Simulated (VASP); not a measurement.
# LaSb (F-43m) in VASP: notebook

Aim: see how the results for LaSb move with the level of theory and the settings. Levels: PBE, r2SCAN. Tasks: single point.

Program: VASP 6.6.1. These are calculated values, not measurements. Logs are shortened: lines on timing, memory, paths and dates and some standing lists are left out, and cuts for length are marked.

## 1. The cell of the first run

The structure is cubic, space group F-43m (No. 216). Conventional cell: a = 7.425 Å, b = 7.425 Å, c = 7.425 Å, α = 90.00°, β = 90.00°, γ = 90.00°. Within 4.2 Å of La (site symmetry -43m) lie 4 Sb at 3.22 Å. Sb (site symmetry -43m) has 4 La at 3.22 Å within 4.2 Å.

## 2. Single point, PBE (51.18 Å³/atom)

INCAR reads:

```
PREC = Accurate ; ENCUT = 500
EDIFF = 1E-6 ; ISMEAR = 0
SIGMA = 0.01 ; LREAL = False
LASPH = True ; NELM = 200
ALGO = Normal ; ISIF = 2
LWAVE = False ; LCHARG = False
GGA = PE ; NBANDS = 15
GGA_COMPAT = False ; LMAXMIX = 6
```

KPOINTS reads:

```
Automatic mesh
0
Gamma
  6 6 6
```

POSCAR reads:

```
LaSb
1.0
    0.0000000000      3.7126833900      3.7126833900
    3.7126833900      0.0000000000      3.7126833900
    3.7126833900      3.7126833900      0.0000000000
La Sb
1 1
Direct
    0.0000000000      0.0000000000      0.0000000000
    0.2500000000      0.2500000000      0.2500000000
```

Potentials or basis: VASP PAW PBE potentials, release 64 (La, Sb).

The run is started by

```sh
> cat potpaw_PBE.64/La/POTCAR potpaw_PBE.64/Sb/POTCAR > POTCAR
> mpirun -np 1 vasp_std > vasp.out
```

OUTCAR:

```text
PREC = Accurate
   ENCUT = 500
   EDIFF = 1E-6
   ISMEAR = 0
   LREAL = False
   LASPH = True
   NELM = 200
   ISIF = 2
   GGA = PE

 ion  position               nearest neighbor table
   1  0.000  0.000  0.000-   2 3.22   2 3.22   2 3.22   2 3.22
   2  0.250  0.250  0.250-   1 3.22   1 3.22   1 3.22   1 3.22

  LATTYP: Found a face centered cubic cell.
 ALAT       =     7.4253667800

  Lattice vectors:

 A1 = (   0.0000000000,   3.7126833900,   3.7126833900)
 A2 = (   3.7126833900,   0.0000000000,   3.7126833900)
 A3 = (   3.7126833900,   3.7126833900,   0.0000000000)

Analysis of symmetry for initial positions (statically):
=====================================================================
 Subroutine PRICEL returns:
 Original cell was already a primitive cell.

 Routine SETGRP: Setting up the symmetry group for a
 face centered cubic supercell.

 Subroutine GETGRP returns: Found 24 space group operations
 (whereof 24 operations were pure point group operations)
 out of a pool of 48 trial point group operations.

The static configuration has the point symmetry T_d .

Analysis of symmetry for dynamics (positions and initial velocities):
=====================================================================
 Subroutine PRICEL returns:
 Original cell was already a primitive cell.

 Routine SETGRP: Setting up the symmetry group for a
 face centered cubic supercell.

 Subroutine GETGRP returns: Found 24 space group operations
 (whereof 24 operations were pure point group operations)
 out of a pool of 48 trial point group operations.

The dynamic configuration has the point symmetry T_d .

 Subroutine INISYM returns: Found 24 space group operations
 (whereof 24 operations are pure point group operations),
 and found     1 'primitive' translations

----------------------------------------------------------------------------------------

                                     Primitive cell

  volume of cell :     102.3514

  direct lattice vectors                    reciprocal lattice vectors
     0.000000000  3.712683390  3.712683390    -0.134673482  0.134673482  0.134673482
     3.712683390  0.000000000  3.712683390     0.134673482 -0.134673482  0.134673482
     3.712683390  3.712683390  0.000000000     0.134673482  0.134673482 -0.134673482

  length of vectors
     5.250527203  5.250527203  5.250527203     0.233261313  0.233261313  0.233261313

  position of ions in fractional coordinates (direct lattice)
     0.000000000  0.000000000  0.000000000
     0.250000000  0.250000000  0.250000000

  ion indices of the primitive-cell ions
   primitive index   ion index
                 1           1
                 2           2

----------------------------------------------------------------------------------------

 KPOINTS: Automatic mesh

Automatic generation of k-mesh.
 Grid dimensions read from file:
 generate k-points for:    6    6    6

 Generating k-lattice:

  Cartesian coordinates                     Fractional coordinates (reciprocal lattice)
    -0.022445580  0.022445580  0.022445580     0.166666667  0.000000000  0.000000000
     0.022445580 -0.022445580  0.022445580     0.000000000  0.166666667  0.000000000
     0.022445580  0.022445580 -0.022445580     0.000000000  0.000000000  0.166666667

  Length of vectors
     0.038876886  0.038876886  0.038876886

  Shift w.r.t. Gamma in fractional coordinates (k-lattice)
     0.000000000  0.000000000  0.000000000

 Subroutine IBZKPT returns following result:
 ===========================================

 Found     16 irreducible k-points:

 Following reciprocal coordinates:
            Coordinates               Weight
  0.000000  0.000000  0.000000      1.000000
  0.166667  0.000000  0.000000      8.000000
  0.333333  0.000000  0.000000      8.000000
  0.500000  0.000000  0.000000      4.000000
  0.166667  0.166667  0.000000      6.000000
  0.333333  0.166667  0.000000     24.000000
[... 8 lines left out ...]
 -0.333333  0.333333  0.166667     24.000000
 -0.333333  0.500000  0.166667     12.000000
   k-points           NKPTS =     16   k-points in BZ     NKDIM =     16   number of bands    NBANDS=     15
   number of dos      NEDOS =    301   number of ions     NIONS =      2
   total plane-waves  NPLWV =  64000
   dimension x,y,z NGX =    40 NGY =   40 NGZ =   40
   dimension x,y,z NGXF=    80 NGYF=   80 NGZF=   80
   ions per type =               1   1
   NGX,Y,Z   is equivalent  to a cutoff of  12.67, 12.67, 12.67 a.u.
   NGXF,Y,Z  is equivalent  to a cutoff of  25.33, 25.33, 25.33 a.u.
 SYSTEM =  unknown system
   PREC   = accura    normal or accurate (medium, high low for compatibility)
   ISTART =      0    job   : 0-new  1-cont  2-samecut
   ICHARG =      2    charge: 1-file 2-atom 10-const
   ISPIN  =      1    spin polarized calculation?
   LNONCOLLINEAR =      F non collinear calculations
   LSORBIT =      F    spin-orbit coupling
   LASPH  =      T    aspherical Exc in radial PAW
   ENCUT  =  500.0 eV  36.75 Ry    6.06 a.u.   9.57  9.57  9.57*2*pi/ulx,y,z
   NELM   =    200;   NELMIN=  2; NELMDL= -5     # of ELM steps
   EDIFF  = 0.1E-05   stopping-criterion for ELM
   LREAL  =      F    real-space projection
   EDIFFG = 0.1E-04   stopping-criterion for IOM
   NSW    =      0    number of steps for IOM
   IBRION =     -1    ionic relax: 0-MD 1-quasi-New 2-CG
   NFREE  =      0    steps in history (QN), initial steepest desc. (CG)
   ISIF   =      2    stress and relaxation
   ISYM   =      2    0-nonsym 1-usesym 2-fastsym
   POTIM  = 0.5000    time-step for ionic-motion
   TEBEG  =    0.0;   TEEND  =   0.0 temperature during run
   PSTRESS=    0.0 pullay stress
   NELECT =      16.0000    total number of electrons
   NUPDOWN=      -1.0000    fix difference up-down
   EMIN   =  10.00;   EMAX   =-10.00  energy-range for DOS
   EFERMI =   0.00;   METHOD = LEGACY
   ISMEAR =     0;   SIGMA  =   0.01  broadening in eV -4-tet -1-fermi 0-gaus
   EFERMI_NEDOS =   21; number of points for ismear=-14 and -15
   IALGO  =     38    algorithm
   IMIX   =      4    mixing-type and parameters
     AMIX     =   0.40;   BMIX     =  1.00
     AMIX_MAG =   1.60;   BMIX_MAG =  1.00
  volume/ion in A,a.u.               =      51.18       345.35
  Fermi-wavevector in a.u.,A,eV,Ry     =   0.881895  1.666540 10.581780  0.777739
  Thomas-Fermi vector in A             =   2.002453
   LORBIT       =      0    0 simple, 1 ext, 2 COOP (PROOUT), +10 PAW based schemes
   GGA     = PE    functional components
   LHFCALC =     F    Hartree Fock is set to
   AEXX    =    0.0000 exact exchange contribution
   IVDW    =     0    specifies the selected vdW correction
   LEPSILON=     F    determine dielectric tensor
   LRPA    =     F    only Hartree local field effects (RPA)
 non-spin polarized calculation
 Gauss-broadening in eV      SIGMA  =   0.01
  energy-cutoff  :      500.00
  volume of cell :      102.35
 maximum number of plane-waves:      2637
 NGX is ok and might be reduce to    40
   NGX = 19   NGY = 19   NGZ = 19

 number of electron      16.0000000 magnetization

 Free energy of the ion-electron system (eV)
  ---------------------------------------------------
  ext. energy  EPLUGINS =         0.00000000
  ---------------------------------------------------
  free energy    TOTEN  =       -10.45811082 eV

  energy without entropy =      -10.45811082  energy(sigma->0) =      -10.45811082

 E-fermi :   2.9903     XC(G=0):  -7.5010

 val. band max:        2.8863003864   @ k =  -0.3333   0.5000   0.1667
 cond. band min:       4.2622738325   @ k =  -0.3333   0.5000   0.1667
 fundamental gap:      1.3759734460
 Fermi energy:         2.9902687948

 k-point     1 :       0.0000    0.0000    0.0000
  band No.  band energies     occupation
      1     -29.8135      2.00000
      2     -13.4524      2.00000
      3     -13.4524      2.00000
      4     -13.4524      2.00000
      5      -4.7572      2.00000
      6       2.0831      2.00000
      7       2.0831      2.00000
      8       2.0831      2.00000
      9       4.4520      0.00000
     10       4.9248      0.00000
     11       4.9248      0.00000
     12       4.9248      0.00000
     13       4.9851      0.00000
     14       4.9851      0.00000
     15       4.9851      0.00000

 k-point     2 :       0.1667    0.0000    0.0000
  band No.  band energies     occupation
      1     -29.8127      2.00000
      2     -13.4749      2.00000
      3     -13.4553      2.00000
      4     -13.4553      2.00000
      5      -4.6636      2.00000
      6       1.8831      2.00000
      7       2.1615      2.00000
      8       2.1615      2.00000
      9       4.6625      0.00000
     10       4.9061      0.00000
     11       4.9061      0.00000
     12       4.9158      0.00000
     13       4.9734      0.00000
     14       4.9734      0.00000
     15       4.9860      0.00000

 k-point     3 :       0.3333    0.0000    0.0000
  band No.  band energies     occupation
      1     -29.8112      2.00000
      2     -13.5192      2.00000
      3     -13.4611      2.00000
      4     -13.4611      2.00000
      5      -4.4780      2.00000
      6       1.7313      2.00000
      7       2.3032      2.00000
      8       2.3032      2.00000
      9       4.7877      0.00000
     10       4.8663      0.00000
     11       4.8663      0.00000
     12       4.8941      0.00000
     13       4.9709      0.00000
     14       4.9709      0.00000
     15       4.9879      0.00000
[... 199 lines left out ...]
 k-point    15 :      -0.3333    0.3333    0.1667
  band No.  band energies     occupation
      1     -29.8097      2.00000
      2     -13.5334      2.00000
      3     -13.4893      2.00000
      4     -13.4740      2.00000
      5      -4.2916      2.00000
      6       1.9500      2.00000
      7       2.0760      2.00000
      8       2.7147      2.00000
      9       4.4172      0.00000
     10       4.8423      0.00000
     11       4.8815      0.00000
     12       4.9090      0.00000
     13       4.9485      0.00000
     14       4.9788      0.00000
     15       5.0361      0.00000

 k-point    16 :      -0.3333    0.5000    0.1667
  band No.  band energies     occupation
      1     -29.8094      2.00000
      2     -13.5374      2.00000
      3     -13.4882      2.00000
      4     -13.4802      2.00000
      5      -4.2603      2.00000
      6       1.6616      2.00000
      7       2.3981      2.00000
      8       2.8863      2.00000
      9       4.2623      0.00000
     10       4.8467      0.00000
     11       4.8725      0.00000
     12       4.9162      0.00000
     13       4.9381      0.00000
     14       4.9869      0.00000
     15       5.0501      0.00000

------------------------ aborting loop because EDIFF is reached ----------------------------------------

  FORCE on cell =-STRESS in cart. coord.  units (eV):
  Direction    XX          YY          ZZ          XY          YZ          ZX
  --------------------------------------------------------------------------------------
  -------------------------------------------------------------------------------------
  Total       -1.0879625     -1.0879625     -1.0879625     -0.0000000     -0.0000000     -0.0000000
  in kB      -17.0306326    -17.0306326    -17.0306326     -0.0000000     -0.0000000     -0.0000000
  external PRESSURE =     -17.0306326 kB  Pullay stress =       0.0000000 kB

 VOLUME and BASIS-vectors are now :
 -----------------------------------------------------------------------------
  energy-cutoff  :      500.00
  volume of cell :      102.35
      direct lattice vectors                 reciprocal lattice vectors
     0.000000000  3.712683390  3.712683390    -0.134673482  0.134673482  0.134673482
     3.712683390  0.000000000  3.712683390     0.134673482 -0.134673482  0.134673482
     3.712683390  3.712683390  0.000000000     0.134673482  0.134673482 -0.134673482

 POSITION                                       TOTAL-FORCE (eV/Angst)
 -----------------------------------------------------------------------------------
      0.00000      0.00000      0.00000         0.000000      0.000000      0.000000
      1.85634      1.85634      1.85634        -0.000000     -0.000000     -0.000000
 -----------------------------------------------------------------------------------
    total drift:                                0.000000      0.000000      0.000000

  FREE ENERGIE OF THE ION-ELECTRON SYSTEM (eV)
  ---------------------------------------------------
  free  energy   TOTEN  =       -10.4581108183 eV

  energy  without entropy=      -10.4581108183  energy(sigma->0) =      -10.45811082
```

Run time: 74 s. Hardware: 1 thread of Intel Xeon 8259CL, shared host; peak memory 0.26 GiB.

What came out:

```yaml
Free_energy: -10.4581 eV
Pressure: -1.7 GPa
Band_gap_on_the_k_mesh: 1.38 eV
```

Levels at points of the mesh, in eV from the valence-band top:
| k point | band 4 | band 5 | band 6 | band 7 | band 8 | band 9 | band 10 | band 11 | band 12 | band 13 |
| --- | --- | --- | --- | --- | --- | --- | --- | --- | --- | --- |
| (0.00, 0.00, 0.00) | -16.34 | -7.64 | -0.80 | -0.80 | -0.80 | 1.57 | 2.04 | 2.04 | 2.04 | 2.10 |
| (0.50, 0.00, 0.00) | -16.35 | -7.27 | -1.13 | -0.52 | -0.52 | 1.91 | 1.96 | 1.97 | 1.97 | 2.09 |
| (0.50, 0.50, 0.00) | -16.37 | -7.15 | -1.53 | -0.01 | -0.01 | 1.42 | 1.95 | 1.99 | 2.04 | 2.04 |

Caveat: the structure was generated, so it needn't be the stable form of LaSb; spin-orbit coupling is left out, which moves the levels of the heavy elements. A k mesh can miss the band edges.

(Part 1 of 2 ends here.)
